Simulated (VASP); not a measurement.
# Ga2PSe7 (a cell with a defect) in VASP: single point with PBE

Aim: the single point of Ga2PSe7 (a cell with a defect) with PBE.

Program: VASP 6.6.1. These are calculated values, not measurements. Logs are shortened: lines on timing, memory, paths and dates and some standing lists are left out, and cuts for length are marked.

**1. The crystal as given**

The cell holds a defect, 10 atoms: a = 6.220 Å, b = 6.397 Å, c = 6.029 Å, α = 101.87°, β = 102.86°, γ = 102.62°.

The cell was built by a generator and needn't be a form met in nature.

**2. Single point, PBE, collinear spin, zero start**

Input file INCAR:

```
PREC = Accurate
ENCUT = 520
EDIFF = 1E-6
ISMEAR = -1
SIGMA = 0.1
LREAL = F
LASPH = T
NELM = 150
ALGO = Fast
ISIF = 2
LWAVE = F
LCHARG = T
ISPIN = 2
MAGMOM = 0 0 0 0 0 0 0 0 0 0
LORBIT = 11
GGA = PE
LELF = T
LVHAR = T
NBANDS = 52
NELECT = 74.0
```

Input file KPOINTS:

```
Automatic mesh
0
Gamma
  3 3 3
  0 0 0.5
```

Input file POSCAR:

```
Ga2PSe7
1.0
    4.8666130000      2.7902720000      2.6867760000
   -4.9808170000      2.8303250000      2.8464440000
   -0.0224150000     -5.4446660000      2.5885440000
Ga Se P
2 7 1
Direct
    0.9596030000      0.5812720000      0.5904640000
    0.6001340000      0.9807020000      0.6042490000
    0.2924350000      0.2998140000      0.9755030000
    0.9786770000      0.2924650000      0.3149360000
    0.3034230000      0.9914760000      0.3331340000
    0.9012930000      0.9018280000      0.8802500000
    0.3593550000      0.7048470000      0.7422280000
    0.6948480000      0.3760480000      0.7112480000
    0.7219370000      0.6967270000      0.3424800000
    0.1128110000      0.0904530000      0.1285630000
```

Potentials or basis: VASP PAW PBE potentials, release 64 (Ga_d, Se, P).

The run is started by

```
> cat potpaw_PBE.64/Ga_d/POTCAR potpaw_PBE.64/Se/POTCAR potpaw_PBE.64/P/POTCAR > POTCAR
> mpirun -np 1 vasp_std > vasp.out
```

OUTCAR:

```text
PREC = Accurate
   ENCUT = 520
   EDIFF = 1E-6
   ISMEAR = -1
   LREAL = F
   LASPH = T
   NELM = 150
   ISIF = 2
   ISPIN = 2
   LORBIT = 11
   GGA = PE
   NELECT = 74.0

 ion  position               nearest neighbor table
   1  0.960  0.581  0.590-   9 2.22   8 2.22   4 2.26   7 2.34   6 2.55
   2  0.600  0.981  0.604-   5 2.20   8 2.38   6 2.43   7 2.46   9 2.51
   3  0.292  0.300  0.976-  10 2.05
   4  0.979  0.292  0.315-  10 1.98   1 2.26
   5  0.303  0.991  0.333-  10 1.82   2 2.20
   6  0.901  0.902  0.880-  10 1.76   2 2.43   1 2.55
   7  0.359  0.705  0.742-   1 2.34   2 2.46
   8  0.695  0.376  0.711-   1 2.22   2 2.38
   9  0.722  0.697  0.342-   1 2.22   2 2.51
  10  0.113  0.090  0.129-   6 1.76   5 1.82   4 1.98   3 2.05

  LATTYP: Found a triclinic cell.
 ALAT       =     6.2199923794
 B/A-ratio  =     1.5834112328
 C/A-ratio  =     0.9692485824
 COS(alpha) =     0.0070056052
 COS(beta)  =     0.2225776341
 COS(gamma) =     0.7734781093

  Lattice vectors:

 A1 = (   4.8666130000,   2.7902720000,   2.6867760000)
 A2 = (   9.8474300000,  -0.0400530000,  -0.1596680000)
 A3 = (   0.0224150000,   5.4446660000,  -2.5885440000)

Analysis of symmetry for initial positions (statically):
=====================================================================
 Subroutine PRICEL returns:
 Original cell was already a primitive cell.

 Routine SETGRP: Setting up the symmetry group for a
 triclinic supercell.

 Subroutine GETGRP returns: Found  1 space group operations
 (whereof  1 operations were pure point group operations)
 out of a pool of  2 trial point group operations.

The static configuration has the point symmetry C_1 .

Analysis of symmetry for dynamics (positions and initial velocities):
=====================================================================
 Subroutine PRICEL returns:
 Original cell was already a primitive cell.

 Routine SETGRP: Setting up the symmetry group for a
 triclinic supercell.

 Subroutine GETGRP returns: Found  1 space group operations
 (whereof  1 operations were pure point group operations)
 out of a pool of  2 trial point group operations.

The dynamic configuration has the point symmetry C_1 .

Analysis of structural, dynamic, and magnetic symmetry:
=====================================================================
 Subroutine PRICEL returns:
 Original cell was already a primitive cell.

 Routine SETGRP: Setting up the symmetry group for a
 triclinic supercell.

 Subroutine GETGRP returns: Found  1 space group operations
 (whereof  1 operations were pure point group operations)
 out of a pool of  2 trial point group operations.

The overall configuration has the point symmetry C_1 .

 Subroutine INISYM returns: Found  1 space group operations
 (whereof  1 operations are pure point group operations),
 and found     1 'primitive' translations

----------------------------------------------------------------------------------------

                                     Primitive cell

  volume of cell :     219.9073

  direct lattice vectors                    reciprocal lattice vectors
     4.866613000  2.790272000  2.686776000     0.103790830  0.058339413  0.123608133
    -4.980817000  2.830325000  2.846444000    -0.099366156  0.057559107  0.120207662
    -0.022415000 -5.444666000  2.588544000     0.001536574 -0.123847117  0.125834544

  length of vectors
     6.219992379  6.396993125  6.028718796     0.171624573  0.166242491  0.176563875

  position of ions in fractional coordinates (direct lattice)
     0.959603000  0.581272000  0.590464000
     0.600134000  0.980702000  0.604249000
     0.292435000  0.299814000  0.975503000
     0.978677000  0.292465000  0.314936000
     0.303423000  0.991476000  0.333134000
     0.901293000  0.901828000  0.880250000
     0.359355000  0.704847000  0.742228000
[... 64 lines left out ...]
   ions per type =               2   7   1
   NGX,Y,Z   is equivalent  to a cutoff of  12.83, 12.47, 13.24 a.u.
   NGXF,Y,Z  is equivalent  to a cutoff of  25.66, 24.95, 26.47 a.u.
 SYSTEM =  unknown system
   PREC   = accura    normal or accurate (medium, high low for compatibility)
   ISTART =      0    job   : 0-new  1-cont  2-samecut
   ICHARG =      2    charge: 1-file 2-atom 10-const
   ISPIN  =      2    spin polarized calculation?
   LNONCOLLINEAR =      F non collinear calculations
   LSORBIT =      F    spin-orbit coupling
   LASPH  =      T    aspherical Exc in radial PAW
   ENCUT  =  520.0 eV  38.22 Ry    6.18 a.u.  11.57 11.89 11.21*2*pi/ulx,y,z
   NELM   =    150;   NELMIN=  2; NELMDL= -5     # of ELM steps
   EDIFF  = 0.1E-05   stopping-criterion for ELM
   LREAL  =      F    real-space projection
   EDIFFG = 0.1E-04   stopping-criterion for IOM
   NSW    =      0    number of steps for IOM
   IBRION =     -1    ionic relax: 0-MD 1-quasi-New 2-CG
   NFREE  =      0    steps in history (QN), initial steepest desc. (CG)
   ISIF   =      2    stress and relaxation
   ISYM   =      2    0-nonsym 1-usesym 2-fastsym
   POTIM  = 0.5000    time-step for ionic-motion
   TEBEG  =    0.0;   TEEND  =   0.0 temperature during run
   PSTRESS=    0.0 pullay stress
   NELECT =      74.0000    total number of electrons
   NUPDOWN=      -1.0000    fix difference up-down
   EMIN   =  10.00;   EMAX   =-10.00  energy-range for DOS
   EFERMI =   0.00;   METHOD = LEGACY
   ISMEAR =    -1;   SIGMA  =   0.10  broadening in eV -4-tet -1-fermi 0-gaus
   EFERMI_NEDOS =   21; number of points for ismear=-14 and -15
   IALGO  =     68    algorithm
   IMIX   =      4    mixing-type and parameters
     AMIX     =   0.40;   BMIX     =  1.00
     AMIX_MAG =   1.60;   BMIX_MAG =  1.00
  volume/ion in A,a.u.               =      21.99       148.40
  Fermi-wavevector in a.u.,A,eV,Ry     =   1.138690  2.151812 17.641520  1.296615
  Thomas-Fermi vector in A             =   2.275394
   LORBIT       =     11    0 simple, 1 ext, 2 COOP (PROOUT), +10 PAW based schemes
   GGA     = PE    functional components
   LHFCALC =     F    Hartree Fock is set to
   AEXX    =    0.0000 exact exchange contribution
   IVDW    =     0    specifies the selected vdW correction
   LEPSILON=     F    determine dielectric tensor
   LRPA    =     F    only Hartree local field effects (RPA)
 spin polarized calculation
 RMM-DIIS sequential band-by-band and
  energy-cutoff  :      520.00
  volume of cell :      219.91
 maximum number of plane-waves:      5936
 NGX is ok and might be reduce to    48
   NGX = 23   NGY = 23   NGZ = 23

 number of electron      74.0000001 magnetization      -0.0000250

 number of electron      74.0000001 magnetization       0.0000003

 Free energy of the ion-electron system (eV)
  ---------------------------------------------------
  ext. energy  EPLUGINS =         0.00000000
  ---------------------------------------------------
  free energy    TOTEN  =       -22.29600798 eV

  energy without entropy =      -22.07805820  energy(sigma->0) =      -22.18703309

 E-fermi :   4.1328     XC(G=0):  -9.6740

 val. band max:        4.1111402228   @ k =   0.3333   0.3333   0.1667
 cond. band min:       4.1334120026   @ k =   0.3333   0.3333   0.5000
 fundamental gap:      0.0222717798
 Fermi energy:         4.1327831136

 spin component 1

 k-point     1 :      -0.0000    0.0000    0.1667
  band No.  band energies     occupation
      1     -14.2529      1.00000
      2     -11.6959      1.00000
      3     -11.5087      1.00000
      4     -11.4214      1.00000
      5     -11.3437      1.00000
      6     -11.2918      1.00000
[... 717 lines left out ...]
     48      10.6887      0.00000
     49      10.8933      0.00000
 Fermi energy:         4.1327831136

 spin component 2

 k-point     1 :      -0.0000    0.0000    0.1667
  band No.  band energies     occupation
      1     -14.2529      1.00000
      2     -11.6959      1.00000
      3     -11.5087      1.00000
      4     -11.4214      1.00000
      5     -11.3437      1.00000
      6     -11.2918      1.00000
[... 717 lines left out ...]
     48      10.6855      0.00000
     49      10.8937      0.00000
 [bands above 49 left out]

------------------------ aborting loop because EDIFF is reached ----------------------------------------

  FORCE on cell =-STRESS in cart. coord.  units (eV):
  Direction    XX          YY          ZZ          XY          YZ          ZX
  --------------------------------------------------------------------------------------
  -------------------------------------------------------------------------------------
  Total       54.2921206     39.4147480     65.3076475     -7.1119395    -10.8272054      7.8449931
  in kB      395.5558465    287.1638433    475.8116184    -51.8154243    -78.8837194     57.1562293
  external PRESSURE =     386.1771028 kB  Pullay stress =       0.0000000 kB

 VOLUME and BASIS-vectors are now :
 -----------------------------------------------------------------------------
  energy-cutoff  :      520.00
  volume of cell :      219.91
      direct lattice vectors                 reciprocal lattice vectors
     4.866613000  2.790272000  2.686776000     0.103790830  0.058339413  0.123608133
    -4.980817000  2.830325000  2.846444000    -0.099366156  0.057559107  0.120207662
    -0.022415000 -5.444666000  2.588544000     0.001536574 -0.123847117  0.125834544

 POSITION                                       TOTAL-FORCE (eV/Angst)
 -----------------------------------------------------------------------------------
      1.76157      1.10786      5.76124         0.608111      0.421207      2.692756
     -1.97762      1.16031      5.96806         1.791425     -0.529618      1.162920
     -0.09202     -3.64674      4.16424        -0.129706      3.803117      1.449025
      3.29907      1.84382      4.27720        -3.426562     -1.840577     -0.868189
     -3.46919      1.83903      4.49974         7.573060     -5.041591      1.297723
     -0.12533      0.27465      7.26714        -0.243089      0.530850    -15.316963
     -1.77851     -1.04354      4.89310         0.128557     -0.270427      1.117433
      1.49259     -0.86935      4.77840        -0.147607     -2.526615     -0.222778
      0.03544      2.12168      4.80940        -2.212679      2.012122     -1.163461
      0.09560     -0.12920      0.89336        -3.941509      3.441531      9.851534
 -----------------------------------------------------------------------------------
    total drift:                                0.000466     -0.000870      0.000000

  FREE ENERGIE OF THE ION-ELECTRON SYSTEM (eV)
  ---------------------------------------------------
  free  energy   TOTEN  =       -22.2960079787 eV

  energy  without entropy=      -22.0780582037  energy(sigma->0) =      -22.18703309

 total charge

# of ion       s       p       d       tot
------------------------------------------
    1        0.904   0.961  10.137  12.002
    2        0.893   0.806  10.094  11.793
    3        1.501   2.379   0.063   3.943
    4        1.476   2.578   0.077   4.131
    5        1.476   2.732   0.108   4.316
    6        1.506   2.699   0.152   4.357
    7        1.482   2.377   0.035   3.894
    8        1.489   2.403   0.045   3.937
    9        1.485   2.390   0.040   3.915
   10        1.031   1.767   0.000   2.798
--------------------------------------------------
tot         13.243  21.092  20.751  55.085

 magnetization (x)

# of ion       s       p       d       tot
------------------------------------------
    1       -0.000   0.000  -0.000  -0.000
    2        0.000  -0.000   0.000   0.000
    3       -0.000   0.000   0.000  -0.000
    4       -0.000   0.000  -0.000   0.000
    5       -0.000  -0.000  -0.000  -0.000
    6        0.000  -0.000  -0.000  -0.000
    7        0.000   0.000   0.000   0.000
    8        0.000  -0.000  -0.000  -0.000
    9        0.000  -0.000  -0.000  -0.000
   10       -0.000  -0.000   0.000  -0.000
--------------------------------------------------
tot         -0.000   0.000  -0.000   0.000
```

It took 6.8 min on 1 thread of Intel Xeon Platinum 8488C (Sapphire Rapids), shared host; peak memory 0.54 GiB.

Results:

```yaml
Free_energy: -22.2960 eV
Largest_force: 15.328 eV/Å
Band_gap_on_the_k_mesh: none (metal or under the smearing width)
Net_moment: 0.00 μB per cell
Valence_electrons_inside_the_program's_atomic_spheres: Ga 12.00, 11.79; Se 3.94, 4.13, 4.32, 4.36, 3.89, 3.92; P 2.80
```

Forces on the atoms (eV/Å):
```
Ga    0.608   0.421   2.693
Ga    1.791  -0.530   1.163
Se   -0.130   3.803   1.449
Se   -3.427  -1.841  -0.868
Se    7.573  -5.042   1.298
Se   -0.243   0.531 -15.317
Se    0.129  -0.270   1.117
Se   -0.148  -2.527  -0.223
Se   -2.213   2.012  -1.163
P    -3.942   3.442   9.852
```

Caveat: the k mesh is coarse (spacing up to 0.37 Å⁻¹), so the values aren't converged; the cell carries a net charge on a neutralising background, which shifts energy and pressure; the cell is charged against a uniform background, so pressure and absolute levels hang on convention; the pressure on the cell as given is tens of GPa.
